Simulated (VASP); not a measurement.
# Mo: convergence with the smearing and k-mesh

Aim: find what the smearing and k-mesh change for Mo, and what they cost. The series runs use LDA. The smearing tried: ISMEAR = -1, SIGMA = 0.01; ISMEAR = -1, SIGMA = 0.05; ISMEAR = -1, SIGMA = 0.1; ISMEAR = -1, SIGMA = 0.2; ISMEAR = -1, SIGMA = 0.5; ISMEAR = 1, SIGMA = 0.01; ISMEAR = 1, SIGMA = 0.05; ISMEAR = 1, SIGMA = 0.1; ISMEAR = 1, SIGMA = 0.2; ISMEAR = 1, SIGMA = 0.5; ISMEAR = -5. The k-mesh tried: 3 3 3; 4 4 4; 5 5 5; 7 7 7; 9 9 9; 12 12 12; 15 15 15; 18 18 18. The start is a cell from a database of measured crystal structures.

Main program and level: VASP 6.6.1; LDA; plane waves and PAW (Mo_sv).

**1. Set-up**

Symmetry: Im-3m, No. 229, cubic system. Conventional cell: a = 3.147 Å, b = 3.147 Å, c = 3.147 Å, α = 90.00°, β = 90.00°, γ = 90.00°. Mo has 8 Mo at 2.73 Å nearest.

Coordinates:

```xyz
1
Lattice="-1.5734 1.5734 1.5734 1.5734 -1.5734 1.5734 1.5734 1.5734 -1.5734" Properties=species:S:1:pos:R:3 pbc="T T T"
Mo    0.0000    0.0000    0.0000
```

**2. Smearing: ISMEAR = -1, SIGMA = 0.01**

Smearing steadies the sum over the Fermi surface at the price of an entropy term. LDA, the lowest rung, knows the local density alone.

INCAR reads:

```
SYSTEM = Mo
PREC = Accurate
ENCUT = 400
EDIFF = 1E-06
NELM = 100
ISMEAR = -1
SIGMA = 0.01
LREAL = .FALSE.
ALGO = Normal
GGA = CA
NBANDS = 13
LORBIT = 11
LWAVE = .FALSE.
LCHARG = .FALSE.
KPAR = 2
ISIF = 2
```

POSCAR reads:

```
Mo
1.0
   -1.5734150000      1.5734150000      1.5734150000
    1.5734150000     -1.5734150000      1.5734150000
    1.5734150000      1.5734150000     -1.5734150000
Mo
1
Direct
    0.0000000000      0.0000000000      0.0000000000
```

KPOINTS reads:

```
Automatic mesh
0
Gamma
9 9 9
0 0 0
```

Potentials, in the order of the species: Mo_sv (PBE family, release 64).

Run with:

```console
mpirun -np 2 vasp_std
```

Output:

```text
[banner, memory and clock lines left out]
running    2 mpi-ranks, on    1 nodes
 distrk:  each k-point on    1 cores,    2 groups
 distr:  one band on    1 cores,    1 groups

 POSCAR found type information on POSCAR Mo
 POSCAR found :  1 types and       1 ions
|                                                                             |
|               ----> ADVICE to this user running VASP <----                  |
|                                                                             |
|     You enforced a specific xc type in the INCAR file but a different       |
|     [... a line on the potential file left out ...]
|     I HOPE YOU KNOW WHAT YOU ARE DOING!                                     |
|                                                                             |

 LDA part: xc-table for (Slater(with rela. corr.)+CA(PZ))
 , standard interpolation
 POSCAR, INCAR and KPOINTS ok, starting setup
 FFT: planning ... GRIDC
 FFT: planning ... GRID_SOFT
 FFT: planning ... GRID
 WAVECAR not read
 entering main loop
       N       E                     dE             d eps       ncg     rms          rms(c)
DAV:   1     0.690504687822E+02    0.69050E+02   -0.67466E+03   936   0.899E+02
DAV:   2    -0.121453075729E+02   -0.81196E+02   -0.78666E+02  1065   0.269E+02
DAV:   3    -0.130186418212E+02   -0.87333E+00   -0.87059E+00  1015   0.275E+01
DAV:   4    -0.130204102763E+02   -0.17685E-02   -0.17684E-02  1020   0.153E+00
DAV:   5    -0.130204197462E+02   -0.94699E-05   -0.94695E-05  1025   0.982E-02    0.167E+01
DAV:   6    -0.123016303324E+02    0.71879E+00   -0.85925E-01   950   0.112E+01    0.422E+00
DAV:   7    -0.122029081938E+02    0.98722E-01   -0.14254E-01  1000   0.429E+00    0.967E-01
DAV:   8    -0.121951548371E+02    0.77534E-02   -0.45958E-03   945   0.839E-01    0.298E-01
DAV:   9    -0.121951530772E+02    0.17599E-05   -0.14619E-04  1015   0.146E-01    0.121E-01
DAV:  10    -0.121951600683E+02   -0.69910E-05   -0.62901E-06   980   0.243E-02    0.108E-02
DAV:  11    -0.121951600777E+02   -0.94356E-08   -0.81031E-08   505   0.322E-03
   1 F= -.12195160E+02 E0= -.12194957E+02  d E =-.406126E-03
```

Run time: 2.4 s. Hardware: 2 MPI ranks of Intel Xeon Platinum 8259CL at 2.50GHz (Skylake/Cascade Lake), shared host; peak memory 0.21 GiB; 3.8 s of CPU time.

Lines that name or quote the potential files are left out of all logs, and their timing lines are given in words.

OUTCAR, selected parts (step 2):

```text
ion  position               nearest neighbor table
   1  0.000  0.000  0.000-

  LATTYP: Found a body centered cubic cell.
 ALAT       =     3.1468300000

 Subroutine GETGRP returns: Found 48 space group operations
 (whereof 48 operations were pure point group operations)

The static configuration has the point symmetry O_h .

 Found     35 irreducible k-points:

   k-points           NKPTS =     35   k-points in BZ     NKDIM =     35   number of bands    NBANDS=     13

   dimension x,y,z NGX =    18 NGY =   18 NGZ =   18
   dimension x,y,z NGXF=    36 NGYF=   36 NGZF=   36

   ENCUT  =  400.0 eV  29.40 Ry    5.42 a.u.   4.44  4.44  4.44*2*pi/ulx,y,z

   NELECT =      14.0000    total number of electrons

 k-points in reciprocal lattice and weights: Automatic mesh
   0.00000000  0.00000000  0.00000000       0.001
   0.11111111  0.00000000  0.00000000       0.016
   0.22222222  0.00000000  0.00000000       0.016
   0.33333333  0.00000000  0.00000000       0.016
   0.44444444  0.00000000  0.00000000       0.016
   0.11111111  0.11111111  0.00000000       0.033
   0.22222222  0.11111111 -0.00000000       0.066
   0.33333333  0.11111111 -0.00000000       0.066
   0.44444444  0.11111111  0.00000000       0.033
[...]
-0.44444444 -0.44444444  0.33333333       0.011
  -0.44444444  0.44444444  0.44444444       0.008

 average (electrostatic) potential at core
       1 -68.9384

 E-fermi :  12.3252

 k-point     1 :       0.0000    0.0000    0.0000
  band No.  band energies     occupation
    ...
      4     -21.9772      2.00000
      5       5.1488      2.00000
      6      11.0002      2.00000
      7      11.0002      2.00000
      8      11.0002      2.00000
      9      14.0204      0.00000
     10      14.0204      0.00000
     11      27.2533      0.00000
     12      27.2533      0.00000
     13      27.2533      0.00000

 k-point     2 :       0.1111    0.0000    0.0000
  band No.  band energies     occupation
    ...
      4     -21.9777      2.00000
      5       5.6815      2.00000
      6      10.7056      2.00000
      7      10.9349      2.00000
      8      11.5139      2.00000
      9      13.6475      0.00000
     10      14.0339      0.00000
     11      27.6113      0.00000
     12      28.1647      0.00000
     13      28.2264      0.00000

 k-point     3 :       0.2222    0.0000    0.0000
  band No.  band energies     occupation
    ...
      3     -22.1695      2.00000
      4     -21.9810      2.00000
      5       6.8757      2.00000
      6      10.0393      2.00000
      7      10.7539      2.00000
      8      12.9653      0.00000
      9      13.4353      0.00000
     10      14.1343      0.00000
     11      27.5637      0.00000
     12      28.9819      0.00000
    ...

  Total       -0.8897676     -0.8897676     -0.8897676     -0.0000000     -0.0000000      0.0000000
  in kB      -91.4949892    -91.4949892    -91.4949892     -0.0000000     -0.0000000      0.0000000
  external PRESSURE =     -91.4949892 kB  Pullay stress =       0.0000000 kB

  energy-cutoff  :      400.00
  volume of cell :       15.58
      direct lattice vectors                 reciprocal lattice vectors
    -1.573415000  1.573415000  1.573415000     0.000000000  0.317780115  0.317780115
     1.573415000 -1.573415000  1.573415000     0.317780115  0.000000000  0.317780115
     1.573415000  1.573415000 -1.573415000     0.317780115  0.317780115  0.000000000

 POSITION                                       TOTAL-FORCE (eV/Angst)
 -----------------------------------------------------------------------------------
      0.00000      0.00000      0.00000         0.000000      0.000000      0.000000
 -----------------------------------------------------------------------------------
    total drift:                                0.000000      0.000000      0.000000

  FREE ENERGIE OF THE ION-ELECTRON SYSTEM (eV)
  ---------------------------------------------------
  free  energy   TOTEN  =       -12.1951600777 eV

  energy  without entropy=      -12.1947539516  energy(sigma->0) =      -12.19495701

 total charge
# of ion       s       p       d       tot
------------------------------------------
    1        2.388   6.205   3.936  12.530

[... 3 further parts left out ...]
```

The k-mesh is coarse for a metal. The PAW data sets were made with PBE, though LDA sets exist; this is a small mismatch.

This step gave:

| Item | Value |
| --- | --- |
| SCF cycles | 11 |
| electrons | 14 |
| bands | 13 |
| irreducible k-points | 35 |
| symmetry operations | 48 |
| free energy (TOTEN) | -12.20 eV |
| energy at zero smearing | -12.19 eV |
| Fermi energy | 12.33 eV |
| pressure | -9.149 GPa |
| metallic | yes |

The series starts at -12.1950 eV an atom and -9.15 GPa, after 11 cycles in 2.4 s. The entropy term T·S comes to 0.41 meV an atom in size.

**3. Smearing: ISMEAR = -1, SIGMA = 0.05**

Changes to INCAR since step 2:

```diff
@@ -6,3 +6,3 @@
 ISMEAR = -1
-SIGMA = 0.01
+SIGMA = 0.05
 LREAL = .FALSE.
```

POSCAR is that of step 2.

KPOINTS is that of step 2.

Run with:

```console
mpirun -np 2 vasp_std
```

Output:

```text
[banner, memory and clock lines left out]
running    2 mpi-ranks, on    1 nodes
[...]
[... a notice as in an earlier step ...]

 LDA part: xc-table for (Slater(with rela. corr.)+CA(PZ))
 , standard interpolation
 POSCAR, INCAR and KPOINTS ok, starting setup
[...]
entering main loop
       N       E                     dE             d eps       ncg     rms          rms(c)
DAV:   1     0.690478740212E+02    0.69048E+02   -0.67466E+03   936   0.899E+02
DAV:   2    -0.121506118643E+02   -0.81198E+02   -0.78663E+02  1065   0.269E+02
DAV:   3    -0.130238581142E+02   -0.87325E+00   -0.87115E+00  1015   0.275E+01
DAV:   4    -0.130256261347E+02   -0.17680E-02   -0.17680E-02  1020   0.153E+00
[...]
DAV:   9    -0.121982025972E+02   -0.16089E-05   -0.11953E-04  1055   0.133E-01    0.116E-01
DAV:  10    -0.121982102834E+02   -0.76862E-05   -0.61439E-06   960   0.256E-02    0.794E-03
DAV:  11    -0.121982102904E+02   -0.70690E-08   -0.44536E-08   510   0.237E-03
   1 F= -.12198210E+02 E0= -.12195605E+02  d E =-.521061E-02
```

The job ended after 2.4 s (2 MPI ranks; peak memory 0.21 GiB).

Parts of OUTCAR (step 3):

```text
  Total       -0.8789629     -0.8789629     -0.8789629      0.0000000      0.0000000     -0.0000000
  in kB      -90.3839386    -90.3839386    -90.3839386      0.0000000      0.0000000     -0.0000000
  external PRESSURE =     -90.3839386 kB  Pullay stress =       0.0000000 kB

 POSITION                                       TOTAL-FORCE (eV/Angst)
 -----------------------------------------------------------------------------------
      0.00000      0.00000      0.00000         0.000000      0.000000     -0.000000
 -----------------------------------------------------------------------------------
    total drift:                                0.000000      0.000000      0.000000

  FREE ENERGIE OF THE ION-ELECTRON SYSTEM (eV)
  ---------------------------------------------------
  free  energy   TOTEN  =       -12.1982102904 eV

  energy  without entropy=      -12.1929996797  energy(sigma->0) =      -12.19560499

[... 2 parts as in an earlier step ...]

[... 1 further part left out ...]
[key lines of the parts left out:]
E-fermi :  12.3436
```

Against the run before the energy at zero width moves by -0.65 meV an atom and the pressure by +0.11 GPa, after 11 cycles in 2.4 s. The entropy term T·S comes to 5.21 meV an atom in size.

**4. Smearing: ISMEAR = -1, SIGMA = 0.1**

Changes to INCAR since step 3:

```diff
@@ -6,3 +6,3 @@
 ISMEAR = -1
-SIGMA = 0.05
+SIGMA = 0.1
 LREAL = .FALSE.
```

POSCAR is that of step 3.

KPOINTS is that of step 3.

Run with:

```console
mpirun -np 2 vasp_std
```

Output:

```text
[... set-up lines as in an earlier step ...]
 entering main loop
       N       E                     dE             d eps       ncg     rms          rms(c)
DAV:   1     0.690394120160E+02    0.69039E+02   -0.67466E+03   936   0.899E+02
DAV:   2    -0.121597142388E+02   -0.81199E+02   -0.78640E+02  1065   0.269E+02
DAV:   3    -0.130330498660E+02   -0.87334E+00   -0.87142E+00  1015   0.275E+01
DAV:   4    -0.130348179430E+02   -0.17681E-02   -0.17681E-02  1020   0.153E+00
[...]
DAV:   9    -0.122053209924E+02    0.23182E-04   -0.98730E-05  1053   0.119E-01    0.104E-01
DAV:  10    -0.122053285239E+02   -0.75315E-05   -0.73644E-06   950   0.308E-02    0.345E-03
DAV:  11    -0.122053285297E+02   -0.57519E-08   -0.44508E-08   490   0.216E-03
   1 F= -.12205329E+02 E0= -.12196035E+02  d E =-.185866E-01
```

Wall time 2.6 s (2 MPI ranks); peak memory 0.21 GiB.

Parts of OUTCAR (step 4):

```text
  Total       -0.8626538     -0.8626538     -0.8626538      0.0000000      0.0000000      0.0000000
  in kB      -88.7068700    -88.7068700    -88.7068700      0.0000000      0.0000000      0.0000000
  external PRESSURE =     -88.7068700 kB  Pullay stress =       0.0000000 kB

 POSITION                                       TOTAL-FORCE (eV/Angst)
 -----------------------------------------------------------------------------------
      0.00000      0.00000      0.00000         0.000000      0.000000     -0.000000
 -----------------------------------------------------------------------------------
    total drift:                                0.000000     -0.000000      0.000000

  FREE ENERGIE OF THE ION-ELECTRON SYSTEM (eV)
  ---------------------------------------------------
  free  energy   TOTEN  =       -12.2053285297 eV

  energy  without entropy=      -12.1867419290  energy(sigma->0) =      -12.19603523

[... 2 parts as in an earlier step ...]

[... 1 further part left out ...]
[key lines of the parts left out:]
E-fermi :  12.3597
```

Against the run before the energy at zero width moves by -0.43 meV an atom and the pressure by +0.17 GPa, after 11 cycles in 2.6 s. The entropy term T·S comes to 18.59 meV an atom in size.

**5. Smearing: ISMEAR = -1, SIGMA = 0.2**

Changes to INCAR since step 4:

```diff
@@ -6,3 +6,3 @@
 ISMEAR = -1
-SIGMA = 0.1
+SIGMA = 0.2
 LREAL = .FALSE.
```

POSCAR is that of step 4.

KPOINTS is that of step 4.

Run with:

```console
mpirun -np 2 vasp_std
```

Output:

```text
[... set-up lines as in an earlier step ...]
 entering main loop
       N       E                     dE             d eps       ncg     rms          rms(c)
DAV:   1     0.690076140517E+02    0.69008E+02   -0.67466E+03   936   0.899E+02
DAV:   2    -0.121851638440E+02   -0.81193E+02   -0.78591E+02  1065   0.269E+02
DAV:   3    -0.130584739755E+02   -0.87331E+00   -0.87144E+00  1015   0.275E+01
DAV:   4    -0.130602420180E+02   -0.17680E-02   -0.17680E-02  1020   0.153E+00
[...]
DAV:   9    -0.122343266225E+02    0.60728E-04   -0.10633E-04  1048   0.123E-01    0.930E-02
DAV:  10    -0.122343336036E+02   -0.69810E-05   -0.78481E-06   950   0.322E-02    0.378E-03
DAV:  11    -0.122343335831E+02    0.20450E-07   -0.12231E-07   490   0.379E-03
   1 F= -.12234334E+02 E0= -.12193620E+02  d E =-.814270E-01
```

Run time: 2.6 s. Hardware: 2 MPI ranks; peak memory 0.21 GiB.

From OUTCAR (step 5):

```text
  Total       -0.8304066     -0.8304066     -0.8304066     -0.0000000      0.0000000     -0.0000000
  in kB      -85.3908907    -85.3908907    -85.3908907     -0.0000000      0.0000000     -0.0000000
  external PRESSURE =     -85.3908907 kB  Pullay stress =       0.0000000 kB

  FREE ENERGIE OF THE ION-ELECTRON SYSTEM (eV)
  ---------------------------------------------------
  free  energy   TOTEN  =       -12.2343335831 eV

  energy  without entropy=      -12.1529065512  energy(sigma->0) =      -12.19362007

[... 3 parts as in an earlier step ...]

[... 1 further part left out ...]
[key lines of the parts left out:]
E-fermi :  12.3339
```

Against the run before the energy at zero width moves by +2.42 meV an atom and the pressure by +0.33 GPa, after 11 cycles in 2.6 s. The entropy term T·S comes to 81.43 meV an atom in size.

**6. Smearing: ISMEAR = -1, SIGMA = 0.5**

Changes to INCAR since step 5:

```diff
@@ -6,3 +6,3 @@
 ISMEAR = -1
-SIGMA = 0.2
+SIGMA = 0.5
 LREAL = .FALSE.
```

POSCAR is that of step 5.

KPOINTS is that of step 5.

Run with:

```console
mpirun -np 2 vasp_std
```

Output:

```text
[... set-up lines as in an earlier step ...]
 entering main loop
       N       E                     dE             d eps       ncg     rms          rms(c)
DAV:   1     0.687942459425E+02    0.68794E+02   -0.67466E+03   936   0.899E+02
DAV:   2    -0.124002001871E+02   -0.81194E+02   -0.78484E+02  1065   0.269E+02
DAV:   3    -0.132720369920E+02   -0.87184E+00   -0.86959E+00  1015   0.275E+01
DAV:   4    -0.132738059289E+02   -0.17689E-02   -0.17689E-02  1020   0.153E+00
[...]
DAV:   9    -0.125004720914E+02    0.63220E-04   -0.10684E-04  1053   0.123E-01    0.742E-02
DAV:  10    -0.125004793060E+02   -0.72146E-05   -0.62644E-06   940   0.273E-02    0.439E-03
DAV:  11    -0.125004792687E+02    0.37243E-07   -0.15219E-07   485   0.418E-03
   1 F= -.12500479E+02 E0= -.12142312E+02  d E =-.716334E+00
```

Run time: 2.6 s. Hardware: 2 MPI ranks; peak memory 0.21 GiB.

OUTCAR, selected parts (step 6):

```text
  Total       -0.4847415     -0.4847415     -0.4847415     -0.0000000      0.0000000     -0.0000000
  in kB      -49.8460675    -49.8460675    -49.8460675     -0.0000000      0.0000000     -0.0000000
  external PRESSURE =     -49.8460675 kB  Pullay stress =       0.0000000 kB

 POSITION                                       TOTAL-FORCE (eV/Angst)
 -----------------------------------------------------------------------------------
      0.00000      0.00000      0.00000        -0.000000      0.000000      0.000000
 -----------------------------------------------------------------------------------
    total drift:                                0.000000      0.000000      0.000000

  FREE ENERGIE OF THE ION-ELECTRON SYSTEM (eV)
  ---------------------------------------------------
  free  energy   TOTEN  =       -12.5004792687 eV

  energy  without entropy=      -11.7841450612  energy(sigma->0) =      -12.14231216

[... 2 parts as in an earlier step ...]

[... 1 further part left out ...]
[key lines of the parts left out:]
E-fermi :  12.2939
```

Against the run before the energy at zero width moves by +51.31 meV an atom and the pressure by +3.55 GPa, after 11 cycles in 2.6 s. The entropy term T·S comes to 716.33 meV an atom in size.

**7. Smearing: ISMEAR = 1, SIGMA = 0.01**

Changes to INCAR since step 6:

```diff
@@ -5,4 +5,4 @@
 NELM = 100
-ISMEAR = -1
-SIGMA = 0.5
+ISMEAR = 1
+SIGMA = 0.01
 LREAL = .FALSE.
```

POSCAR is that of step 6.

KPOINTS is that of step 6.

Run with:

```console
mpirun -np 2 vasp_std
```

Output:

```text
[... set-up lines as in an earlier step ...]
 entering main loop
       N       E                     dE             d eps       ncg     rms          rms(c)
DAV:   1     0.690507180367E+02    0.69051E+02   -0.67466E+03   936   0.899E+02
DAV:   2    -0.121448117709E+02   -0.81196E+02   -0.78666E+02  1065   0.269E+02
DAV:   3    -0.130180948389E+02   -0.87328E+00   -0.87083E+00  1015   0.275E+01
DAV:   4    -0.130198614498E+02   -0.17666E-02   -0.17666E-02  1020   0.153E+00
[...]
DAV:   9    -0.121948301965E+02    0.30899E-05   -0.14898E-04  1015   0.148E-01    0.121E-01
DAV:  10    -0.121948373038E+02   -0.71073E-05   -0.63917E-06   980   0.243E-02    0.125E-02
DAV:  11    -0.121948373321E+02   -0.28289E-07   -0.88460E-08   505   0.334E-03
   1 F= -.12194837E+02 E0= -.12194812E+02  d E =-.756867E-04
```

Elapsed: 2.6 s, on 2 MPI ranks; peak memory 0.21 GiB.

Parts of OUTCAR (step 7):

```text
  Total       -0.8897754     -0.8897754     -0.8897754      0.0000000      0.0000000      0.0000000
  in kB      -91.4957963    -91.4957963    -91.4957963      0.0000000      0.0000000      0.0000000
  external PRESSURE =     -91.4957963 kB  Pullay stress =       0.0000000 kB

  FREE ENERGIE OF THE ION-ELECTRON SYSTEM (eV)
  ---------------------------------------------------
  free  energy   TOTEN  =       -12.1948373321 eV

  energy  without entropy=      -12.1947616454  energy(sigma->0) =      -12.19481210

[... 3 parts as in an earlier step ...]

[... 1 further part left out ...]
[key lines of the parts left out:]
E-fermi :  12.3315
```

Against the first of the series the energy at zero width moves by +0.14 meV an atom while the pressure stays within 0.01 GPa, after 11 cycles in 2.6 s. The entropy term T·S comes to 0.08 meV an atom in size.

(Continued in part 2 of 3.)

[Lines on the potential files, build, host, timing and source positions are cut from VASP's logs without a mark.]

[Logs are printed without paths, hosts, clocks, repeated set-up lines and the standing remarks that a program may print on its own settings, such as how far it seeks lower states.]

[Hosts, paths, dates, database ids (printed as entryN), source tags and the programs' standing remarks are cut or masked in the printed files.]

[A measured line is paired with the nearest computed mode of its activity, which favours agreement.]

[In band tables of VASP the shares of atoms and orbitals are scaled to a sum of 1 inside the atoms' spheres.]
